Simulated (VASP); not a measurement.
# YPt3 (Fm-3m) in VASP: single point with LDA

Aim: the single point of YPt3 with LDA.

Everything below comes from runs of VASP 6.6.1. Logs are shortened: lines on timing, memory, paths and dates and some standing lists are left out, and cuts for length are marked.

## 1. The cell of the first run

It takes space group Fm-3m (No. 225, cubic). The conventional cell has a = 6.484 Å, b = 6.484 Å, c = 6.484 Å, α = 90.00°, β = 90.00°, γ = 90.00°. Within 3.7 Å of Y (site symmetry m-3m) lie 14 Pt at 2.81 to 3.24 Å. Within 3.7 Å of Pt (site symmetry m-3m) lie 8 Pt at 2.81 Å and 6 Y at 3.24 Å. Pt (site symmetry -43m) has 4 Y at 2.81 Å and 10 Pt at 2.81 to 3.24 Å within 3.7 Å.

## 2. Single point, LDA

INCAR

```
PREC = Accurate
ENCUT = 500
EDIFF = 1E-6
ISMEAR = 0
SIGMA = 0.1
LREAL = False
LASPH = True
NELM = 120
ALGO = Normal
ISIF = 2
LWAVE = False
LCHARG = False
GGA = CA
NBANDS = 28
GGA_COMPAT = False
```

KPOINTS

```
regular mesh
0
Gamma
  7 7 7
```

POSCAR

```
YPt3
1.0
    0.0000000000      3.2417927533      3.2417927533
    3.2417927533      0.0000000000      3.2417927533
    3.2417927533      3.2417927533      0.0000000000
Y Pt
1 3
Direct
    0.0000000000      0.0000000000      0.0000000000
    0.5000000000      0.5000000000      0.5000000000
    0.2500000000      0.2500000000      0.2500000000
    0.7500000000      0.7500000000      0.7500000000
```

Potentials or basis: VASP PAW LDA potentials, release 64 (Y_sv, Pt).

The run is started by

```bash
$ cat potpaw_LDA.64/Y_sv/POTCAR potpaw_LDA.64/Pt/POTCAR > POTCAR
$ mpirun -np 1 vasp_std > vasp.out
```

OUTCAR:

```text
PREC = Accurate
   ENCUT = 500
   EDIFF = 1E-6
   ISMEAR = 0
   LREAL = False
   LASPH = True
   NELM = 120
   ISIF = 2
   GGA = CA

 ion  position               nearest neighbor table
   1  0.000  0.000  0.000-   4 2.81   4 2.81   3 2.81   3 2.81   4 2.81   3 2.81   4 2.81   3 2.81
                             2 3.24   2 3.24   2 3.24   2 3.24   2 3.24   2 3.24
   2  0.500  0.500  0.500-   3 2.81   3 2.81   4 2.81   4 2.81   4 2.81   4 2.81   3 2.81   3 2.81
                             1 3.24   1 3.24   1 3.24   1 3.24   1 3.24   1 3.24
   3  0.250  0.250  0.250-   1 2.81   1 2.81   2 2.81   2 2.81   2 2.81   2 2.81   1 2.81   1 2.81
                             4 3.24   4 3.24   4 3.24   4 3.24   4 3.24   4 3.24
   4  0.750  0.750  0.750-   2 2.81   2 2.81   1 2.81   1 2.81   2 2.81   1 2.81   2 2.81   1 2.81
                             3 3.24   3 3.24   3 3.24   3 3.24   3 3.24   3 3.24

  LATTYP: Found a face centered cubic cell.
 ALAT       =     6.4835855066

  Lattice vectors:

 A1 = (   0.0000000000,   3.2417927533,   3.2417927533)
 A2 = (   3.2417927533,   0.0000000000,   3.2417927533)
 A3 = (   3.2417927533,   3.2417927533,   0.0000000000)

Analysis of symmetry for initial positions (statically):
=====================================================================
 Subroutine PRICEL returns:
 Original cell was already a primitive cell.

 Routine SETGRP: Setting up the symmetry group for a
 face centered cubic supercell.

 Subroutine GETGRP returns: Found 48 space group operations
 (whereof 48 operations were pure point group operations)
 out of a pool of 48 trial point group operations.

The static configuration has the point symmetry O_h .

Analysis of symmetry for dynamics (positions and initial velocities):
=====================================================================
 Subroutine PRICEL returns:
 Original cell was already a primitive cell.

 Routine SETGRP: Setting up the symmetry group for a
 face centered cubic supercell.

 Subroutine GETGRP returns: Found 48 space group operations
 (whereof 48 operations were pure point group operations)
 out of a pool of 48 trial point group operations.

The dynamic configuration has the point symmetry O_h .

 Subroutine INISYM returns: Found 48 space group operations
 (whereof 48 operations are pure point group operations),
 and found     1 'primitive' translations

----------------------------------------------------------------------------------------

                                     Primitive cell

  volume of cell :      68.1374

  direct lattice vectors                    reciprocal lattice vectors
     0.000000000  3.241792753  3.241792753    -0.154235646  0.154235646  0.154235646
     3.241792753  0.000000000  3.241792753     0.154235646 -0.154235646  0.154235646
     3.241792753  3.241792753  0.000000000     0.154235646  0.154235646 -0.154235646

  length of vectors
     4.584587278  4.584587278  4.584587278     0.267143975  0.267143975  0.267143975

  position of ions in fractional coordinates (direct lattice)
     0.000000000  0.000000000  0.000000000
     0.500000000  0.500000000  0.500000000
     0.250000000  0.250000000  0.250000000
     0.750000000  0.750000000  0.750000000

  ion indices of the primitive-cell ions
   primitive index   ion index
                 1           1
                 2           2
                 3           3
                 4           4

----------------------------------------------------------------------------------------

 KPOINTS: regular mesh

Automatic generation of k-mesh.
 Grid dimensions read from file:
 generate k-points for:    7    7    7

 Generating k-lattice:

  Cartesian coordinates                     Fractional coordinates (reciprocal lattice)
    -0.022033664  0.022033664  0.022033664     0.142857143  0.000000000  0.000000000
     0.022033664 -0.022033664  0.022033664     0.000000000  0.142857143  0.000000000
     0.022033664  0.022033664 -0.022033664     0.000000000  0.000000000  0.142857143

  Length of vectors
     0.038163425  0.038163425  0.038163425

  Shift w.r.t. Gamma in fractional coordinates (k-lattice)
     0.000000000  0.000000000  0.000000000

 Subroutine IBZKPT returns following result:
 ===========================================

 Found     20 irreducible k-points:

 Following reciprocal coordinates:
            Coordinates               Weight
  0.000000  0.000000  0.000000      1.000000
  0.142857  0.000000  0.000000      8.000000
  0.285714  0.000000  0.000000      8.000000
  0.428571  0.000000  0.000000      8.000000
  0.142857  0.142857  0.000000      6.000000
  0.285714  0.142857  0.000000     24.000000
[... 12 lines left out ...]
 -0.428571  0.428571  0.142857     24.000000
 -0.285714  0.428571  0.142857     24.000000
   k-points           NKPTS =     20   k-points in BZ     NKDIM =     20   number of bands    NBANDS=     28
   number of dos      NEDOS =    301   number of ions     NIONS =      4
   total plane-waves  NPLWV =  46656
   dimension x,y,z NGX =    36 NGY =   36 NGZ =   36
   dimension x,y,z NGXF=    72 NGYF=   72 NGZF=   72
   ions per type =               1   3
   NGX,Y,Z   is equivalent  to a cutoff of  13.05, 13.05, 13.05 a.u.
   NGXF,Y,Z  is equivalent  to a cutoff of  26.11, 26.11, 26.11 a.u.
 SYSTEM =  unknown system
   PREC   = accura    normal or accurate (medium, high low for compatibility)
   ISTART =      0    job   : 0-new  1-cont  2-samecut
   ICHARG =      2    charge: 1-file 2-atom 10-const
   ISPIN  =      1    spin polarized calculation?
   LNONCOLLINEAR =      F non collinear calculations
   LSORBIT =      F    spin-orbit coupling
   LASPH  =      T    aspherical Exc in radial PAW
   ENCUT  =  500.0 eV  36.75 Ry    6.06 a.u.   8.36  8.36  8.36*2*pi/ulx,y,z
   NELM   =    120;   NELMIN=  2; NELMDL= -5     # of ELM steps
   EDIFF  = 0.1E-05   stopping-criterion for ELM
   LREAL  =      F    real-space projection
   EDIFFG = 0.1E-04   stopping-criterion for IOM
   NSW    =      0    number of steps for IOM
   IBRION =     -1    ionic relax: 0-MD 1-quasi-New 2-CG
   NFREE  =      0    steps in history (QN), initial steepest desc. (CG)
   ISIF   =      2    stress and relaxation
   ISYM   =      2    0-nonsym 1-usesym 2-fastsym
   POTIM  = 0.5000    time-step for ionic-motion
   TEBEG  =    0.0;   TEEND  =   0.0 temperature during run
   PSTRESS=    0.0 pullay stress
   NELECT =      41.0000    total number of electrons
   NUPDOWN=      -1.0000    fix difference up-down
   EMIN   =  10.00;   EMAX   =-10.00  energy-range for DOS
   EFERMI =   0.00;   METHOD = LEGACY
   ISMEAR =     0;   SIGMA  =   0.10  broadening in eV -4-tet -1-fermi 0-gaus
   EFERMI_NEDOS =   21; number of points for ismear=-14 and -15
   IALGO  =     38    algorithm
   IMIX   =      4    mixing-type and parameters
     AMIX     =   0.40;   BMIX     =  1.00
     AMIX_MAG =   1.60;   BMIX_MAG =  1.00
  volume/ion in A,a.u.               =      17.03       114.95
  Fermi-wavevector in a.u.,A,eV,Ry     =   1.382104  2.611799 25.990022  1.910213
  Thomas-Fermi vector in A             =   2.506827
   LORBIT       =      0    0 simple, 1 ext, 2 COOP (PROOUT), +10 PAW based schemes
   GGA     = CA    functional components
   LHFCALC =     F    Hartree Fock is set to
   AEXX    =    0.0000 exact exchange contribution
   IVDW    =     0    specifies the selected vdW correction
   LEPSILON=     F    determine dielectric tensor
   LRPA    =     F    only Hartree local field effects (RPA)
 non-spin polarized calculation
 Gauss-broadening in eV      SIGMA  =   0.10
  energy-cutoff  :      500.00
  volume of cell :       68.14
 maximum number of plane-waves:      1759
 NGX is ok and might be reduce to    36
   NGX = 17   NGY = 17   NGZ = 17

 number of electron      41.0000003 magnetization

 Free energy of the ion-electron system (eV)
  ---------------------------------------------------
  ext. energy  EPLUGINS =         0.00000000
  ---------------------------------------------------
  free energy    TOTEN  =       -32.12259821 eV

  energy without entropy =      -32.10878073  energy(sigma->0) =      -32.11568947

 E-fermi :   8.5617     XC(G=0): -12.8492

 val. band max:        8.5253823428   @ k =   0.2857   0.0000   0.0000
 cond. band min:       8.6057984616   @ k =   0.4286   0.2857   0.0000
 fundamental gap:      0.0804161187
 Fermi energy:         8.5617001230

 k-point     1 :       0.0000    0.0000    0.0000
  band No.  band energies     occupation
      1     -32.6716      2.00000
      2     -12.9666      2.00000
      3     -12.9666      2.00000
      4     -12.9666      2.00000
      5       0.1885      2.00000
      6       3.1077      2.00000
[... 20 lines left out ...]
     27      15.5042      0.00000
     28      15.7579      0.00000

 k-point     2 :       0.1429    0.0000    0.0000
  band No.  band energies     occupation
      1     -32.6706      2.00000
      2     -12.9789      2.00000
      3     -12.9669      2.00000
      4     -12.9669      2.00000
      5       0.5098      2.00000
      6       3.2854      2.00000
[... 20 lines left out ...]
     27      14.9851      0.00000
     28      16.4792      0.00000

 k-point     3 :       0.2857    0.0000    0.0000
  band No.  band energies     occupation
      1     -32.6683      2.00000
      2     -13.0053      2.00000
      3     -12.9676      2.00000
      4     -12.9676      2.00000
      5       1.3699      2.00000
      6       3.7699      2.00000
[... 20 lines left out ...]
     27      15.2064      0.00000
     28      16.7155      0.00000

 k-point     4 :       0.4286    0.0000    0.0000
  band No.  band energies     occupation
      1     -32.6665      2.00000
      2     -13.0253      2.00000
      3     -12.9682      2.00000
      4     -12.9682      2.00000
      5       2.4831      2.00000
      6       4.0138      2.00000
[... 454 lines left out ...]
     27      14.5551      0.00000
     28      15.0809      0.00000

 k-point    19 :      -0.4286    0.4286    0.1429
  band No.  band energies     occupation
      1     -32.6650      2.00000
      2     -13.0216      2.00000
      3     -12.9756      2.00000
      4     -12.9656      2.00000
      5       2.8166      2.00000
      6       2.8950      2.00000
[... 20 lines left out ...]
     27      13.6961      0.00000
     28      14.5613      0.00000

 k-point    20 :      -0.2857    0.4286    0.1429
  band No.  band energies     occupation
      1     -32.6648      2.00000
      2     -13.0053      2.00000
      3     -12.9937      2.00000
      4     -12.9670      2.00000
      5       2.8249      2.00000
      6       3.1832      2.00000
[... 20 lines left out ...]
     27      13.7099      0.00000
     28      14.4686      0.00000

------------------------ aborting loop because EDIFF is reached ----------------------------------------

  FORCE on cell =-STRESS in cart. coord.  units (eV):
  Direction    XX          YY          ZZ          XY          YZ          ZX
  --------------------------------------------------------------------------------------
  -------------------------------------------------------------------------------------
  Total        0.1866401      0.1866401      0.1866401      0.0000000     -0.0000000      0.0000000
  in kB        4.3886394      4.3886394      4.3886394      0.0000000     -0.0000000      0.0000000
  external PRESSURE =       4.3886394 kB  Pullay stress =       0.0000000 kB

 VOLUME and BASIS-vectors are now :
 -----------------------------------------------------------------------------
  energy-cutoff  :      500.00
  volume of cell :       68.14
      direct lattice vectors                 reciprocal lattice vectors
     0.000000000  3.241792753  3.241792753    -0.154235646  0.154235646  0.154235646
     3.241792753  0.000000000  3.241792753     0.154235646 -0.154235646  0.154235646
     3.241792753  3.241792753  0.000000000     0.154235646  0.154235646 -0.154235646

 POSITION                                       TOTAL-FORCE (eV/Angst)
 -----------------------------------------------------------------------------------
      0.00000      0.00000      0.00000         0.000000      0.000000      0.000000
      3.24179      3.24179      3.24179         0.000000      0.000000      0.000000
      1.62090      1.62090      1.62090         0.000000     -0.000000     -0.000000
      4.86269      4.86269      4.86269        -0.000000     -0.000000     -0.000000
 -----------------------------------------------------------------------------------
    total drift:                                0.000000      0.000000      0.000000

  FREE ENERGIE OF THE ION-ELECTRON SYSTEM (eV)
  ---------------------------------------------------
  free  energy   TOTEN  =       -32.1225982146 eV

  energy  without entropy=      -32.1087807269  energy(sigma->0) =      -32.11568947
```

Run time: 27 s. Hardware: 1 thread of Intel Xeon 8481C, shared host; peak memory 0.2 GiB.

What came out:

```
Free energy            : -32.1226 eV
Pressure               : 0.4 GPa
Band gap on the k mesh : zero (an odd number of electrons rules out a gap without spin polarisation)
```

Caveat: spin-orbit coupling is left out, which moves the levels of the heavy elements.

The gap in the log of VASP goes by the Fermi energy; the results here count the filled bands.